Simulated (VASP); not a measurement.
# SbAs (zincblende type) (F-43m) in VASP: relaxation of cell and atoms with PBE

Aim: the relaxation of cell and atoms of SbAs (zincblende type) with PBE.

Everything below comes from runs of VASP 6.6.1. Logs are shortened: lines on timing, memory, paths and dates and some standing lists are left out, and cuts for length are marked.

## (1) The cell of the first run

It takes space group F-43m (No. 216, cubic). The conventional cell has a = 6.202 Å, b = 6.202 Å, c = 6.202 Å, α = 90.00°, β = 90.00°, γ = 90.00°. Within 3.5 Å of As (site symmetry -43m) lie 4 Sb at 2.69 Å. Within 3.5 Å of Sb (site symmetry -43m) lie 4 As at 2.69 Å.

## (2) Relaxation of cell and atoms, PBE

File INCAR:

```
PREC = Accurate
ENCUT = 500
EDIFF = 1E-7
ISMEAR = -1
SIGMA = 0.05
LREAL = F
LASPH = T
NELM = 120
ALGO = Normal
ISIF = 3
LWAVE = F
LCHARG = F
GGA = PE
IBRION = 2
NSW = 100
EDIFFG = -0.005
GGA_COMPAT = F
NELMIN = 4
```

File KPOINTS:

```
regular mesh
0
Gamma
  9 9 9
```

File POSCAR:

```
SbAs
1.0
    0.0000000000      3.1010058871      3.1010058871
    3.1010058871      0.0000000000      3.1010058871
    3.1010058871      3.1010058871      0.0000000000
As Sb
1 1
Direct
    0.0000000000      0.0000000000      0.0000000000
    0.2500000000      0.2500000000      0.2500000000
```

Potentials or basis: VASP PAW PBE potentials, release 64 (As, Sb).

Run with:

```sh
$ cat potpaw_PBE.64/As/POTCAR potpaw_PBE.64/Sb/POTCAR > POTCAR
$ mpirun -np 1 vasp_std > vasp.out
```

OUTCAR:

```text
PREC = Accurate
   ENCUT = 500
   EDIFF = 1E-7
   ISMEAR = -1
   LREAL = F
   LASPH = T
   NELM = 120
   ISIF = 3
   GGA = PE
   IBRION = 2
   NSW = 100
   EDIFFG = -0.005
   NELMIN = 4

 ion  position               nearest neighbor table
   1  0.000  0.000  0.000-   2 2.69   2 2.69   2 2.69   2 2.69
   2  0.250  0.250  0.250-   1 2.69   1 2.69   1 2.69   1 2.69

  LATTYP: Found a face centered cubic cell.
 ALAT       =     6.2020117742

  Lattice vectors:

 A1 = (   0.0000000000,   3.1010058871,   3.1010058871)
 A2 = (   3.1010058871,   0.0000000000,   3.1010058871)
 A3 = (   3.1010058871,   3.1010058871,   0.0000000000)

Analysis of symmetry for initial positions (statically):
=====================================================================
 Subroutine PRICEL returns:
 Original cell was already a primitive cell.

 Routine SETGRP: Setting up the symmetry group for a
 face centered cubic supercell.

 Subroutine GETGRP returns: Found 24 space group operations
 (whereof 24 operations were pure point group operations)
 out of a pool of 48 trial point group operations.

The static configuration has the point symmetry T_d .

Analysis of symmetry for dynamics (positions and initial velocities):
=====================================================================
 Subroutine PRICEL returns:
 Original cell was already a primitive cell.

 Routine SETGRP: Setting up the symmetry group for a
 face centered cubic supercell.

 Subroutine GETGRP returns: Found 24 space group operations
 (whereof 24 operations were pure point group operations)
 out of a pool of 48 trial point group operations.

The dynamic configuration has the point symmetry T_d .

 Subroutine INISYM returns: Found 24 space group operations
 (whereof 24 operations are pure point group operations),
 and found     1 'primitive' translations

----------------------------------------------------------------------------------------

                                     Primitive cell

  volume of cell :      59.6400

  direct lattice vectors                    reciprocal lattice vectors
     0.000000000  3.101005887  3.101005887    -0.161238004  0.161238004  0.161238004
     3.101005887  0.000000000  3.101005887     0.161238004 -0.161238004  0.161238004
     3.101005887  3.101005887  0.000000000     0.161238004  0.161238004 -0.161238004

  length of vectors
     4.385484583  4.385484583  4.385484583     0.279272415  0.279272415  0.279272415

  position of ions in fractional coordinates (direct lattice)
     0.000000000  0.000000000  0.000000000
     0.250000000  0.250000000  0.250000000

  ion indices of the primitive-cell ions
   primitive index   ion index
                 1           1
                 2           2

----------------------------------------------------------------------------------------

 KPOINTS: regular mesh

Automatic generation of k-mesh.
 Grid dimensions read from file:
 generate k-points for:    9    9    9

 Generating k-lattice:

  Cartesian coordinates                     Fractional coordinates (reciprocal lattice)
    -0.017915334  0.017915334  0.017915334     0.111111111  0.000000000  0.000000000
     0.017915334 -0.017915334  0.017915334     0.000000000  0.111111111  0.000000000
     0.017915334  0.017915334 -0.017915334     0.000000000  0.000000000  0.111111111

  Length of vectors
     0.031030268  0.031030268  0.031030268

  Shift w.r.t. Gamma in fractional coordinates (k-lattice)
     0.000000000  0.000000000  0.000000000

 Subroutine IBZKPT returns following result:
 ===========================================

 Found     35 irreducible k-points:

 Following reciprocal coordinates:
            Coordinates               Weight
  0.000000  0.000000  0.000000      1.000000
  0.111111  0.000000  0.000000      8.000000
  0.222222  0.000000  0.000000      8.000000
  0.333333  0.000000  0.000000      8.000000
  0.444444  0.000000  0.000000      8.000000
  0.111111  0.111111  0.000000      6.000000
[... 16 lines left out ...]
 -0.333333  0.333333  0.000000     12.000000
  0.444444  0.444444  0.000000      6.000000
 [... further k-points ...]
   k-points           NKPTS =     35   k-points in BZ     NKDIM =     35   number of bands    NBANDS=      9
   number of dos      NEDOS =    301   number of ions     NIONS =      2
   total plane-waves  NPLWV =  32768
   dimension x,y,z NGX =    32 NGY =   32 NGZ =   32
   dimension x,y,z NGXF=    64 NGYF=   64 NGZF=   64
   ions per type =               1   1
   NGX,Y,Z   is equivalent  to a cutoff of  12.13, 12.13, 12.13 a.u.
   NGXF,Y,Z  is equivalent  to a cutoff of  24.26, 24.26, 24.26 a.u.
 SYSTEM =  unknown system
   PREC   = accura    normal or accurate (medium, high low for compatibility)
   ISTART =      0    job   : 0-new  1-cont  2-samecut
   ICHARG =      2    charge: 1-file 2-atom 10-const
   ISPIN  =      1    spin polarized calculation?
   LNONCOLLINEAR =      F non collinear calculations
   LSORBIT =      F    spin-orbit coupling
   LASPH  =      T    aspherical Exc in radial PAW
   ENCUT  =  500.0 eV  36.75 Ry    6.06 a.u.   8.00  8.00  8.00*2*pi/ulx,y,z
   NELM   =    120;   NELMIN=  4; NELMDL= -5     # of ELM steps
   EDIFF  = 0.1E-06   stopping-criterion for ELM
   LREAL  =      F    real-space projection
   EDIFFG = -.5E-02   stopping-criterion for IOM
   NSW    =    100    number of steps for IOM
   IBRION =      2    ionic relax: 0-MD 1-quasi-New 2-CG
   NFREE  =      1    steps in history (QN), initial steepest desc. (CG)
   ISIF   =      3    stress and relaxation
   ISYM   =      2    0-nonsym 1-usesym 2-fastsym
   POTIM  = 0.5000    time-step for ionic-motion
   TEBEG  =    0.0;   TEEND  =   0.0 temperature during run
   PSTRESS=    0.0 pullay stress
   NELECT =      10.0000    total number of electrons
   NUPDOWN=      -1.0000    fix difference up-down
   EMIN   =  10.00;   EMAX   =-10.00  energy-range for DOS
   EFERMI =   0.00;   METHOD = LEGACY
   ISMEAR =    -1;   SIGMA  =   0.05  broadening in eV -4-tet -1-fermi 0-gaus
   EFERMI_NEDOS =   21; number of points for ismear=-14 and -15
   IALGO  =     38    algorithm
   IMIX   =      4    mixing-type and parameters
     AMIX     =   0.40;   BMIX     =  1.00
     AMIX_MAG =   1.60;   BMIX_MAG =  1.00
  volume/ion in A,a.u.               =      29.82       201.24
  Fermi-wavevector in a.u.,A,eV,Ry     =   0.902739  1.705929 11.087902  0.814938
  Thomas-Fermi vector in A             =   2.025979
   LORBIT       =      0    0 simple, 1 ext, 2 COOP (PROOUT), +10 PAW based schemes
   GGA     = PE    functional components
   LHFCALC =     F    Hartree Fock is set to
   AEXX    =    0.0000 exact exchange contribution
   IVDW    =     0    specifies the selected vdW correction
   LEPSILON=     F    determine dielectric tensor
   LRPA    =     F    only Hartree local field effects (RPA)
 conjugate gradient relaxation of ions
 non-spin polarized calculation
  energy-cutoff  :      500.00
  volume of cell :       59.64
 maximum number of plane-waves:      1530
   NGX = 15   NGY = 15   NGZ = 15

--------------------------------------- Ionic step        1  -------------------------------------------

 number of electron      10.0000000 magnetization

 Free energy of the ion-electron system (eV)
  ---------------------------------------------------
  ext. energy  EPLUGINS =         0.00000000
  ---------------------------------------------------
  free energy    TOTEN  =        -7.96953462 eV

  energy without entropy =       -7.94766700  energy(sigma->0) =       -7.95860081

------------------------ aborting loop because EDIFF is reached ----------------------------------------

  FORCE on cell =-STRESS in cart. coord.  units (eV):
  Direction    XX          YY          ZZ          XY          YZ          ZX
  --------------------------------------------------------------------------------------
  -------------------------------------------------------------------------------------
  Total        3.2075629      3.2075629      3.2075629     -0.0000000      0.0000000      0.0000000
  in kB       86.1683942     86.1683942     86.1683942     -0.0000000      0.0000000      0.0000000
  external PRESSURE =      86.1683942 kB  Pullay stress =       0.0000000 kB

 VOLUME and BASIS-vectors are now :
 -----------------------------------------------------------------------------
  energy-cutoff  :      500.00
  volume of cell :       59.64
      direct lattice vectors                 reciprocal lattice vectors
     0.000000000  3.101005887  3.101005887    -0.161238004  0.161238004  0.161238004
     3.101005887  0.000000000  3.101005887     0.161238004 -0.161238004  0.161238004
     3.101005887  3.101005887  0.000000000     0.161238004  0.161238004 -0.161238004
[... 109 lines left out ...]
 POSITION                                       TOTAL-FORCE (eV/Angst)
 -----------------------------------------------------------------------------------
     -0.00000      3.27853      3.27853        -0.000000     -0.000000     -0.000000
      1.63927      1.63927      1.63927         0.000000      0.000000      0.000000
 -----------------------------------------------------------------------------------
    total drift:                                0.000000      0.000000      0.000000

  FREE ENERGIE OF THE ION-ELECTRON SYSTEM (eV)
  ---------------------------------------------------
  free  energy   TOTEN  =        -8.2225727516 eV

  energy  without entropy=       -8.2080055400  energy(sigma->0) =       -8.21528915

--------------------------------------- Ionic step        5  -------------------------------------------

 number of electron      10.0000001 magnetization

 Free energy of the ion-electron system (eV)
  ---------------------------------------------------
  ext. energy  EPLUGINS =         0.00000000
  ---------------------------------------------------
  free energy    TOTEN  =        -8.22261247 eV

  energy without entropy =       -8.20794657  energy(sigma->0) =       -8.21527952

 E-fermi :   3.5387     XC(G=0):  -8.2098

 val. band max:        3.5371744833   @ k =  -0.4444   0.4444   0.0000
 cond. band min:       3.5644750163   @ k =   0.4444   0.3333   0.0000
 fundamental gap:      0.0273005330
 Fermi energy:         3.5386899634

 k-point     1 :       0.0000    0.0000    0.0000
  band No.  band energies     occupation
      1      -8.9536      2.00000
      2      -2.1258      2.00000
      3       1.6758      2.00000
      4       1.6758      2.00000
      5       1.6758      2.00000
      6       4.2439      0.00000
      7       4.2439      0.00000
      8       4.2439      0.00000
      9       8.0068      0.00000

 k-point     2 :       0.1111    0.0000    0.0000
  band No.  band energies     occupation
      1      -8.8635      2.00000
      2      -2.5061      2.00000
      3       1.5391      2.00000
      4       1.5391      2.00000
      5       1.6929      2.00000
      6       4.4445      0.00000
      7       4.4445      0.00000
      8       4.4539      0.00000
      9       8.4814      0.00000
[... 253 lines left out ...]
 k-point    24 :       0.4444    0.4444    0.0000
  band No.  band energies     occupation
      1      -7.2999      2.00000
      2      -5.6431      2.00000
      3      -0.0407      2.00000
      4      -0.0407      2.00000
      5       2.9527      1.99998
      6       3.2001      1.99771
      7       7.9598      0.00000
      8       7.9598      0.00000
      9       9.4630      0.00000

 [... further k-points ...]
[... 5 lines left out ...]
  --------------------------------------------------------------------------------------
  -------------------------------------------------------------------------------------
  Total        0.0055008      0.0055008      0.0055008      0.0000000     -0.0000000      0.0000000
  in kB        0.1253522      0.1253522      0.1253522      0.0000000     -0.0000000      0.0000000
  external PRESSURE =       0.1253522 kB  Pullay stress =       0.0000000 kB

 VOLUME and BASIS-vectors are now :
 -----------------------------------------------------------------------------
  energy-cutoff  :      500.00
  volume of cell :       70.31
      direct lattice vectors                 reciprocal lattice vectors
     0.000000000  3.275863081  3.275863081    -0.152631532  0.152631532  0.152631532
     3.275863081 -0.000000000  3.275863081     0.152631532 -0.152631532  0.152631532
     3.275863081  3.275863081  0.000000000     0.152631532  0.152631532 -0.152631532

 POSITION                                       TOTAL-FORCE (eV/Angst)
 -----------------------------------------------------------------------------------
      3.27586     -0.00000      3.27586         0.000000     -0.000000     -0.000000
      1.63793      1.63793      1.63793        -0.000000      0.000000      0.000000
 -----------------------------------------------------------------------------------
    total drift:                                0.000000      0.000000      0.000000

  FREE ENERGIE OF THE ION-ELECTRON SYSTEM (eV)
  ---------------------------------------------------
  free  energy   TOTEN  =        -8.2226124716 eV

  energy  without entropy=       -8.2079465652  energy(sigma->0) =       -8.21527952

 reached required accuracy - stopping structural energy minimisation
```

Wall time 83 s (1 thread of Intel Xeon 8259CL, shared host); peak memory 0.2 GiB.

Results:

* Free energy: -8.2226 eV
* Relaxed volume: 35.15 Å³/atom
* Relaxed cell: a = 4.633 Å, b = 4.633 Å, c = 4.633 Å, α = 60.00°, β = 60.00°, γ = 60.00°
* Space group after relaxing (to 0.1 Å): F-43m (No. 216)
* Energy gained by relaxing: 126.5 meV/atom
* Ionic steps: 5
* Pressure after relaxing: 0.0 GPa
* Band gap on the k mesh: zero (bands 5 and 6 overlap by 0.86 eV)

Step by step:
```csv
step,energy change (eV),largest force (eV/Å),pressure (GPa),volume (Å³)
1,0.0000,0.0000,8.62,59.64
2,-0.2247,0.0000,-2.03,74.58
3,-0.2531,0.0000,0.04,70.26
4,-0.2530,0.0000,-0.08,70.48
5,-0.2531,0.0000,0.01,70.31
```

Final structure:
```
As Sb
1.0
     0.00000    3.27586    3.27586
     3.27586    0.00000    3.27586
     3.27586    3.27586    0.00000
As Sb
1 1
Direct
  0.00000 0.00000 0.00000
  0.25000 0.25000 0.25000
```

Caveat: the volume moved by over 15 % at a fixed basis, so the end points are rough; spin-orbit coupling is left out, which moves the levels of the heavy elements.

The gap in the log of VASP goes by the Fermi energy; the results here count the filled bands.